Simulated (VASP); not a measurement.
Input:

```xyz
2
Lattice="0.0000 2.7218 2.7218 2.7218 0.0000 2.7218 2.7218 2.7218 0.0000" Properties=species:S:1:pos:R:3 pbc="T T T"
Si     1.3439     1.3367     1.3657
Si     0.0171     0.0242    -0.0048
```

Calculation: PBE GGA, VASP's PBE PAW potentials (set 64) (plane waves; VASP). Numerical set-up: 300 eV cut-off, 7×7×7 Γ-centred mesh, Gaussian smearing of 0.010 eV, potentials Si.

**Question.** Predict the energy per atom (σ→0), pressure, largest force.

**Answer.** 
| Quantity | Value |
|---|---|
| energy per atom (σ→0) | -5.404 eV/atom |
| pressure | 1.29 GPa |
| largest force | 0.783 eV/Å |

Total energies compare only between runs with the same potentials, cut-off and functional.

The structure comes from a computed database's Si entry; how it stands against other phases isn't given here. The cell was not relaxed at this level, atoms are displaced from their ideal sites.
